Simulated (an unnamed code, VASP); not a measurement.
# Mg35Mn in two plane-wave programs, part 2 of 2

One calculation is typed for both programs; each brings its own data sets and cutoff. How far apart do they land?  The structure shown is the end of the VASP relaxation below.

VASP 6.6.1 and the unnamed code.

So far: The structure; VASP: relaxation, PBEsol.

### 3. The unnamed code: single point, PBEsol

Level of this step: the unnamed code beside VASP: Kohn-Sham DFT, plane waves, PBEsol (unnamed code).

The unnamed code runs on its default PAW (the set named soft_2) files.

The same cell, functional, mesh and smearing now go to the unnamed code, which takes its cutoff from its data sets.

The input, input.yaml:

```yaml
crystal:
  lattice:
    - [9.55074054, 0.0, 0.0]
    - [-4.77537027, 8.27118393, 0.0]
    - [0.0, 0.0, 10.22094447]
  atoms:
    - { symbol: Mn, position: [3.2e-07, 2.6e-07, 0.99999998], spin: 0.6 }
    - { symbol: Mg, position: [1.1e-07, 0.99999986, 0.50000006] }
    - { symbol: Mg, position: [0.99783704, 0.31755812, 0.99999991] }
    - { symbol: Mg, position: [0.00084929, 0.33118583, 0.50000009] }
    - { symbol: Mg, position: [0.99783281, 0.68027725, 1.5e-07] }
    - { symbol: Mg, position: [0.00084999, 0.66966383, 0.49999997] }
    - { symbol: Mg, position: [0.31972276, 0.00216711, 0.99999997] }
    - { symbol: Mg, position: [0.33033613, 0.99915003, 0.49999997] }
    - { symbol: Mg, position: [0.31972561, 0.31756273, 1.1e-07] }
    - { symbol: Mg, position: [0.33033597, 0.33118557, 0.50000005] }
    - { symbol: Mg, position: [0.33333228, 0.66666784, 0.99999999] }
    - { symbol: Mg, position: [0.33333319, 0.66666676, 0.49999994] }
    - { symbol: Mg, position: [0.68244178, 0.00216304, 1.0e-08] }
    - { symbol: Mg, position: [0.66881416, 0.99915071, 0.5] }
    - { symbol: Mg, position: [0.66666813, 0.33333183, 0.99999998] }
    - { symbol: Mg, position: [0.66666679, 0.33333319, 0.49999998] }
    - { symbol: Mg, position: [0.68243723, 0.68027425, 7.0e-08] }
    - { symbol: Mg, position: [0.66881435, 0.66966397, 0.49999995] }
    - { symbol: Mg, position: [0.10543963, 0.21087594, 0.23778435], spin: 0.6 }
    - { symbol: Mg, position: [0.10543932, 0.21087567, 0.76221605], spin: 0.6 }
    - { symbol: Mg, position: [0.11021009, 0.55510497, 0.24918662] }
    - { symbol: Mg, position: [0.11020988, 0.55510483, 0.75081329] }
    - { symbol: Mg, position: [0.10543721, 0.89456283, 0.2377858], spin: 0.6 }
    - { symbol: Mg, position: [0.10543741, 0.89456262, 0.76221375] }
    - { symbol: Mg, position: [0.44552542, 0.22276219, 0.25120374] }
    - { symbol: Mg, position: [0.44552555, 0.22276225, 0.74879621] }
    - { symbol: Mg, position: [0.44489415, 0.55510586, 0.24918874] }
    - { symbol: Mg, position: [0.4448942, 0.55510582, 0.75081115] }
    - { symbol: Mg, position: [0.44489506, 0.88978994, 0.2491866] }
    - { symbol: Mg, position: [0.44489508, 0.88978999, 0.75081331] }
    - { symbol: Mg, position: [0.77723761, 0.22276241, 0.25120373] }
    - { symbol: Mg, position: [0.77723751, 0.22276242, 0.74879624] }
    - { symbol: Mg, position: [0.77723775, 0.55447448, 0.25120377] }
    - { symbol: Mg, position: [0.7772377, 0.55447446, 0.74879628] }
    - { symbol: Mg, position: [0.78912417, 0.89456047, 0.23778425] }
    - { symbol: Mg, position: [0.78912427, 0.89456067, 0.76221591] }
hamiltonian:
  xc: pbesol
  pseudopotentials: { kind: paw }
magnetization:
  spin_polarized: true
kpoints:
  mp_grid: { grid: [4, 4, 4] }
scf:
  occupations: { method: methfessel_paxton, width: 0.2 }
  n_extra_bands: 16
output:
  forces: true
  eigenvalues: true
  write_density: true
  write_potential: true
  elf: true
  volumetric_format: npy
```

On the command line:

```
> dft run input.yaml --threads 8 --pin off --max-ram 18432MiB --backend cpu --events-out ev --progress --plain --runs-dir out
```

Numbers of over 12 decimals in the logs are rounded to 6 here.

The log of the run:

```text
Warning: the band count 199 (scf.n_extra_bands) hosts the net moment |M| = 2.4000 μB (N_el = 365) but caps the reachable moment at 2·n_bands − N_el = 33.0000 μB, below the 221 bands that the automatic rule leaves for it — a moment growing past the seed, or the majority channel's smearing tail, pins there with fewer empty majority states than that count leaves; raise or omit scf.n_extra_bands unless the cap is intended
scf.n_extra_bands = 16 over 183 filled bands (N_el = 365.0): the run solves 199 bands
Engine: dft, aarch64-unknown-linux-gnu
Pseudopotentials: kind: paw
Pseudopotential: Mn, paw, valence charge 15, recommended cutoff 420 eV (normal), Mn.paw
Pseudopotential: Mg, paw, valence charge 10, recommended cutoff 420 eV (normal), Mg.paw
Functional definition: PBEsol
  exchange = pbesol_x
  correlation = pbesol_c
Crystal: 36 atoms, lattice volume = 807.413 Å³
Basis set: ecut = 420 eV, 15731 PW (Γ), exchange–correlation on 128×128×144 points (8 copies of the dense FFT grid, shifted against one another)
Bands: 199, of which v1, the nominal top of the filled ones, is band 183 counted from 1 (182 counted from 0)
Symmetry: 1 space group operations
Space group: P1 (ITA 1), of the structure as read, at distance tolerance 9.3e-5 Å
Magnetic group: BNS 1.1 (UNI 1), of the structure as read, at distance tolerance 9.3e-5 Å
k-points: 36 of 64 (time reversal used)
Non-local potential: Mn, projectors of the file, l = 0: 3, l = 1: 2, l = 2: 3, l = 3: 1
Non-local potential: Mg, projectors of the file, l = 0: 3, l = 1: 2, l = 2: 1
PAW form: soft (Blöchl's): semilocal exchange-correlation on the pseudo side does not see the compensation charge
PAW frozen core: Mn, regenerated for the run's functional, and the local potential with it (the file was generated under x = pbe(κ = 0.804, μ = 0.219515), c = pbe(β = 0.066725))
PAW frozen core: Mg, regenerated for the run's functional, and the local potential with it (the file was generated under x = pbe(κ = 0.804, μ = 0.219515), c = pbe(β = 0.066725))
PAW one-centre angular grid: Mn, 590 points (default); XC on 64 Gauss nodes
PAW one-centre angular grid: Mg, 110 points (default); XC on 64 Gauss nodes
Initial density: superposition of atomic densities (chi_scale 0.1, normalization cell)
Starting moments: Σ|m| = 2.4 μB on 4 of 36 sites
Initial wavefunctions: pseudopotential atomic-orbital guess
Functional: x = pbesol(κ = 0.804, μ = 0.123457), c = pbesol(β = 0.046)
iter 1 solved again at ethr=2.22e-3 eV; its pass at ethr=3.10e-3 eV (dr2=8.10e0 eV) is discarded
SCF iter   1: F=—  HF=-70789.830273 eV  |F-HF|=—  |Δ(HF+E_count)|=         —  Δρ=4.13e-2 (↑4.13e-2 ↓3.22e-2)  dr2=8.14e0  dr2_m=9.59e0  M=2.980 μB ∫|m|=3.729 μB  β_m=0.30  ethr=2.22e-3  ⟨swp⟩=1.0  Hψ=66402  notcnv=0
Mixer restart at iter 1: flushing history
preconditioner: auto → Kerker (q_TF=auto, 2.390 Å⁻¹)  [metal: Δε(μ)=0.010 eV  Ē_g=3.673 eV  σ=0.200 eV  W_gap=0.03  n_scr=210 (ndim 8)  ℏωp=11.5 eV  f_vac=0.000  D(μ)=18.38/eV (n_scr^D=120)]
spin=Collinear: Kerker preconditioning applied to the charge; magnetization (m = ρ↑ − ρ↓) channel mixes plain (no charge-response kernel on spin).
SCF iter   2: F=—  HF=-70790.027221 eV  |F-HF|=—  |Δ(HF+E_count)|=   1.97e-1  Δρ=2.85e-2 (↑2.85e-2 ↓2.37e-2)  dr2=5.25e0  dr2_m=4.74e0  M=2.994 μB ∫|m|=3.837 μB  β_m=0.65  ethr=2.22e-3  ⟨swp⟩=2.1  Hψ=16108  notcnv=0
SCF iter   3: F=—  HF=-70789.482387 eV  |F-HF|=—  |Δ(HF+E_count)|=   5.45e-1  Δρ=6.01e-3 (↑6.01e-3 ↓2.26e-3)  dr2=8.44e-1  dr2_m=8.12e-2  M=3.175 μB ∫|m|=4.391 μB  β_m=0.62  ethr=1.44e-3  ⟨swp⟩=2.1  Hψ=20158  notcnv=0  defer=178
SCF iter   4: F=—  HF=-70789.157952 eV  |F-HF|=—  |Δ(HF+E_count)|=   3.24e-1  Δρ=4.41e-3 (↑3.27e-3 ↓4.41e-3)  dr2=4.37e-1  dr2_m=9.23e-3  M=3.267 μB ∫|m|=4.705 μB  β_m=0.58  ethr=2.31e-4  ⟨swp⟩=2.3  Hψ=29260  notcnv=0  defer=191
SCF iter   5: F=—  HF=-70789.315199 eV  |F-HF|=—  |Δ(HF+E_count)|=   1.57e-1  Δρ=3.62e-3 (↑8.30e-4 ↓3.62e-3)  dr2=2.09e-1  dr2_m=2.13e-2  M=3.424 μB ∫|m|=4.833 μB  β_m=0.79  ethr=1.20e-4  ⟨swp⟩=2.0  Hψ=28266  notcnv=0  defer=169
SCF iter   6: F=—  HF=-70789.394499 eV  |F-HF|=—  |Δ(HF+E_count)|=   7.93e-2  Δρ=1.90e-3 (↑5.21e-4 ↓1.90e-3)  dr2=8.10e-2  dr2_m=4.16e-3  M=3.522 μB ∫|m|=4.861 μB  β_m=0.89  ethr=5.74e-5  ⟨swp⟩=2.0  Hψ=16457  notcnv=0  defer=175
SCF iter   7: F=—  HF=-70789.405250 eV  |F-HF|=—  |Δ(HF+E_count)|=   1.08e-2  Δρ=1.74e-4 (↑1.74e-4 ↓1.25e-4)  dr2=5.48e-4  dr2_m=7.42e-5  M=3.550 μB ∫|m|=4.845 μB  β_m=0.95  ethr=2.22e-5  ⟨swp⟩=2.0  Hψ=18143  notcnv=0  defer=175
SCF iter   8: F=—  HF=-70789.405073 eV  |F-HF|=—  |Δ(HF+E_count)|=   1.78e-4  Δρ=1.66e-4 (↑3.18e-5 ↓1.66e-4)  dr2=3.29e-4  dr2_m=6.19e-5  M=3.547 μB ∫|m|=4.846 μB  β_m=0.97  ethr=1.50e-7  ⟨swp⟩=2.1  Hψ=25647  notcnv=0  defer=175
SCF iter   9: F=—  HF=-70789.227769 eV  |F-HF|=—  |Δ(HF+E_count)|=         —  Δρ=6.38e-4 (↑6.62e-5 ↓6.38e-4)  dr2=6.90e-3  dr2_m=7.96e-4  M=3.611 μB ∫|m|=4.905 μB  β_m=0.97  ethr=9.02e-8  ⟨swp⟩=2.0  Hψ=16676  notcnv=0  defer=175
Mixer restart at iter 9: flushing history
iteration 9: the input's own smearing fills from here on; a Gaussian of 0.2 eV has filled iterations ahead of it
SCF iter  10: F=—  HF=-70789.234912 eV  |F-HF|=—  |Δ(HF+E_count)|=   7.14e-3  S|Δr|=    0.00e0  Δρ=2.39e-3 (↑1.17e-3 ↓2.39e-3)  dr2=1.50e-1  dr2_m=3.06e-3  M=3.532 μB ∫|m|=4.839 μB  β_m=0.34  ethr=9.02e-8  ⟨swp⟩=3.5  Hψ=29767  notcnv=0  defer=175  recentre
SCF iter  11: F=—  HF=-70789.227769 eV  |F-HF|=—  |Δ(HF+E_count)|=   7.14e-3  S|Δr|=    0.00e0  Δρ=5.42e-4 (↑5.76e-5 ↓5.42e-4)  dr2=5.41e-3  dr2_m=5.03e-4  M=3.617 μB ∫|m|=4.909 μB  β_m=0.18  ethr=9.02e-8  ⟨swp⟩=3.4  Hψ=29694  notcnv=0  defer=175
SCF iter  12: F=—  HF=-70789.227590 eV  |F-HF|=—  |Δ(HF+E_count)|=   1.80e-4  S|Δr|=    0.00e0  Δρ=1.31e-4 (↑1.31e-4 ↓1.12e-4)  dr2=1.73e-4  dr2_m=9.70e-5  M=3.609 μB ∫|m|=4.903 μB  β_m=0.32  ethr=9.02e-8  ⟨swp⟩=2.0  Hψ=29349  notcnv=0  defer=148
SCF iter  13: F=—  HF=-70789.227614 eV  |F-HF|=—  |Δ(HF+E_count)|=   2.43e-5  S|Δr|=    0.00e0  Δρ=3.01e-5 (↑3.01e-5 ↓2.55e-5)  dr2=2.66e-5  dr2_m=4.56e-7  M=3.620 μB ∫|m|=4.912 μB  β_m=0.71  ethr=4.75e-8  ⟨swp⟩=2.0  Hψ=26202  notcnv=0  defer=148
SCF iter  14: F=—  HF=-70789.227582 eV  |F-HF|=—  |Δ(HF+E_count)|=   3.21e-5  S|Δr|=    0.00e0  Δρ=1.13e-5 (↑4.67e-6 ↓1.13e-5)  dr2=2.80e-6  dr2_m=2.09e-7  M=3.623 μB ∫|m|=4.914 μB  β_m=0.86  ethr=7.28e-9  ⟨swp⟩=2.0  Hψ=24987  notcnv=0  defer=148
SCF iter  15: F=—  HF=-70789.227582 eV  |F-HF|=—  |Δ(HF+E_count)|=   1.97e-7  S|Δr|=    0.00e0  Δρ=6.73e-6 (↑5.47e-6 ↓6.73e-6)  dr2=2.06e-6  dr2_m=9.56e-9  M=3.624 μB ∫|m|=4.915 μB  β_m=0.84  ethr=7.67e-10  ⟨swp⟩=2.0  Hψ=27546  notcnv=0  defer=148
SCF iter  16: F=—  HF=-70789.227582 eV  |F-HF|=—  |Δ(HF+E_count)|=   7.85e-8  S|Δr|=    0.00e0  Δρ=3.42e-6 (↑2.33e-6 ↓3.42e-6)  dr2=4.05e-7  dr2_m=3.33e-9  M=3.624 μB ∫|m|=4.915 μB  β_m=0.87  ethr=5.65e-10  ⟨swp⟩=1.4  Hψ=14286  notcnv=0  defer=148
SCF iter  17: F=-70789.227582 eV  HF=-70789.227582 eV  |F-HF|=3.57e-8  |Δ(HF+E_count)|=   2.23e-8  S|Δr|=    0.00e0  Δρ=1.06e-6 (↑5.98e-7 ↓1.06e-6)  dr2=3.83e-8  dr2_m=4.74e-10  M=3.624 μB ∫|m|=4.914 μB  ethr=2.74e-11  ⟨swp⟩=11.4  Hψ=112172  notcnv=0
SCF 1 converged in 17 iterations: F = -70789.227582 eV  dr2 = 3.83e-8
  greatest PAW one-centre occupation: 1.002 electrons in one spin orbital (limit 2), on the Mn atom at site 0 (counted from 0), in its partial waves of l = 1
this state was not tested for a lower state beside it, because cold or Methfessel-Paxton smearing, or corrected tetrahedra, fill the levels in a way that the test cannot read (fill_not_monotonic; see scf.lower_state_search)
SCF converged after 17 iterations
Magnetization: 3.6240 μB (184.3120 up, 180.6880 down)
Absolute magnetization: 4.9210 μB (∫|ρ↑−ρ↓|, with the PAW one-centre terms)
Spin contamination: 1.0660 ħ² per cell (⟨S²⟩ above its minimum at these occupations)
Per-site moments (μB) at R_I (Å): [(3.676082, 1.233984), (0.00895432, 1.303095), (-0.015341, 1.240803), (-0.00403768, 1.297135), (-0.015341, 1.240811), (-0.00403767, 1.297136), (-0.015341, 1.240811), (-0.00403769, 1.297136), (-0.015341, 1.240807), (-0.00403783, 1.297138), (-0.00764602, 1.297417), (0.00651932, 1.302970), (-0.015341, 1.240804), (-0.00403768, 1.297135), (0.00971942, 1.300376), (0.00589004, 1.292127), (- [...]
Free energy (F): -70789.227582 eV
Harris-Foulkes:  -70789.227582 eV  (|F-HF|=3.57e-8)
Internal energy: -70789.213008 eV  (E = F + TS)
E sigma→0 (E₀):  -70789.223938 eV
Entropy (-TS):   -0.014573 eV (-0.405 meV/atom)
Fermi energy:    5.819564 eV
Step filling:    the computed levels leave a gap of 0.0000 eV = 0.0 smearing widths at the electron count; against every level under it full and every level over it empty, smearing changes F+E_penalty+E_count by -4.864 meV and its σ→0 estimate by -1.221 meV
--- Per-component energies (eV) ---
  E_band       = -12742.181099
  E_kinetic    = 2923.871117
  E_local      = -59343.687419  (includes V_loc(G=0)·N_el)
  E_nonlocal   = 3621.838083
  E_hartree    = 21359.498417
  E_xc         = -1096.193190
  E_vxc        = -1419.883736  (∫ρ·V_xc dr)
  E_paw        = -11118.248931  (= ΣΔE_a)
  E_vpaw       = -1243.304528  (= ΣTr[D̂ρ^β])
  E_aug_tail   = -0.000092  (compensation charges beyond the density's cutoff)
  E_ewald      = -27138.520822
  E_core_change = 2.229830  (= ΣΔE_core)
  E_smearing   = -0.014573  (= −TS)
  E_closure    = -0.000000  (closes the sum)
  Σ components = -70789.227582   (vs F -70789.227582, Δ=0.00e0)
--- Forces (eV/Å), atoms counted from 1 ---
  atom   1  Mn    -0.00000260    -0.00000827     0.00000150
  atom   2  Mg    -0.00001965     0.00001120    -0.00000122
  atom   3  Mg    -0.11710283     0.23841056     0.00000601
  atom   4  Mg     0.01005290     0.02278500    -0.00000208
  atom   5  Mg     0.14798603    -0.22054314    -0.00000788
  atom   6  Mg     0.02474337    -0.00270767    -0.00000107
  atom   7  Mg     0.26498901    -0.01788609    -0.00000249
  atom   8  Mg     0.01471827    -0.02007606    -0.00000175
  atom   9  Mg     0.11707778     0.23838701    -0.00000272
  atom  10  Mg    -0.01003007     0.02278092    -0.00000002
  atom  11  Mg     0.00001037    -0.00000780    -0.00000234
  atom  12  Mg    -0.00000862     0.00000565     0.00000136
  atom  13  Mg    -0.26501606    -0.01779418     0.00000084
  atom  14  Mg    -0.01470651    -0.02009928    -0.00000029
  atom  15  Mg    -0.00002745     0.00001656     0.00000128
  atom  16  Mg    -0.00000601     0.00000364    -0.00000039
  atom  17  Mg    -0.14791148    -0.22057921    -0.00000212
  atom  18  Mg    -0.02474256    -0.00270321     0.00000180
  atom  19  Mg    -0.00004161     0.17794230     0.20604855
  atom  20  Mg    -0.00003147     0.17794675    -0.20605804
  atom  21  Mg    -0.00223713    -0.00128327    -0.03780136
  atom  22  Mg    -0.00223262    -0.00128032     0.03780432
  atom  23  Mg     0.15416201    -0.08900499     0.20600057
  atom  24  Mg     0.15415496    -0.08900346    -0.20598669
[...]
atom  29  Mg    -0.00000789     0.00257867    -0.03780027
  atom  30  Mg    -0.00000659     0.00257569     0.03780170
  atom  31  Mg     0.00775856    -0.00447885     0.00292285
  atom  32  Mg     0.00775908    -0.00447975    -0.00292235
  atom  33  Mg    -0.00002312     0.00892710     0.00292748
  atom  34  Mg    -0.00002256     0.00893045    -0.00292789
  atom  35  Mg    -0.15412272    -0.08893686     0.20604813
  atom  36  Mg    -0.15412135    -0.08894543    -0.20605133
  max |Σ_I F_I| component: 8.71e-8 eV/Å
--- Band table (eV; the first three rows and the last of 72) ---
  k-point 0 ↑: bands = [... 179 lower, 6.1203, 6.1480, 6.1480, 6.1737, 6.2646, 6.3017, 6.3017, 6.3735, ... 12 higher]
  k-point 1 ↑: bands = [... 179 lower, 5.3755, 5.3918, 5.4595, 5.4595, 5.8093, 5.9179, 5.9369, 5.9369, ... 12 higher]
  k-point 2 ↑: bands = [... 179 lower, 5.5445, 5.5702, 5.5937, 5.5937, 5.5988, 5.5988, 5.5988, 5.6268, ... 12 higher]
  k-point 35 ↓: bands = [... 179 lower, 5.6278, 5.9651, 5.9700, 5.9868, 6.0230, 6.3024, 6.3580, 6.3834, ... 12 higher]
```

The job ended after 15 min (8 threads of Arm Neoverse N1, shared host; peak memory 11 GiB; 1.9 h of CPU time).

The column dr2 measures how far the density is from self-consistency, as an energy; F and HF (Harris–Foulkes) agree once it is small.

### 4. Side by side

Known differences besides the PAW data sets themselves: the data sets hold 365 valence electrons in the unnamed code (default PAW (the set named soft_2) files) and 77 in VASP; the cutoff is 420 eV in the unnamed code and 300 eV in VASP (PREC = Normal, projectors in real space); the unnamed code makes its cores anew for this functional, VASP keeps those of its PBE data sets; site moments are counted in spheres of each program's own size. Total energies have different zeros and are not compared.

The two programs side by side:

```
          quantity  unnamed  VASP  difference
 total moment (μB)    3.62  0.00       +3.62
moment on Mn1 (μB)    3.68  0.00       +3.68
```

At this near-relaxed geometry the largest component of a force difference is 259 meV/Å. By their total or site moments the two runs ended in different magnetic states; the other differences may follow from that, so they don't measure the programs' precision.

### 5. What moves the difference

The difference is large enough to ask for its cause, so further runs change the set-up of one program at a time, as the table lists.

```
                                                                                             run  difference in moment on Mn1 (μB)
                                                                                        as above                               3.7
a start from the moments at which VASP ended, with the unnamed code's search for lower states switched off                               3.7
                                  cores kept as stored, as VASP does, whose cores stay as stored                               3.7
                                                        unnamed's larger PAW set (cutoff 780 eV)                               3.7
```

Wall times of the further runs, in the table's order: the unnamed code 3.2 min, the unnamed code 15 min and the unnamed code 46 min, on 8 threads of Arm Neoverse N1, shared host.

### 6. Results

```yaml
difference_in_moment_on_mn1_single_point_pbesol: 3.7 μB
r_m_s_force_difference_single_point_pbesol: 88 meV/Å
```

**Reading.** The r.m.s. force difference is 88 meV/Å (single point, PBEsol), beyond the 12 meV/Å picked in this series as the mark of a large difference. The runs ended with unlike moments, so this pair says little about numerical agreement. Also far apart in the single point, PBEsol pair: the r.m.s. force difference, 88 meV/Å. For single point, PBEsol: no further run halves the difference in moment on Mn1; only the unnamed code's side was varied. 1 further run on this material is not shown. How closely two codes agree says nothing of how well the functional describes the real material.

[Lines on the potential files, build, host, timing and source positions are cut from VASP's logs without a mark.]

[Logs are printed without paths, hosts, clocks, repeated set-up lines and the standing remarks that a program may print on its own settings, such as how far it seeks lower states.]

[Hosts, paths, dates, database ids (printed as entryN), source tags and the programs' standing remarks are cut or masked in the printed files.]
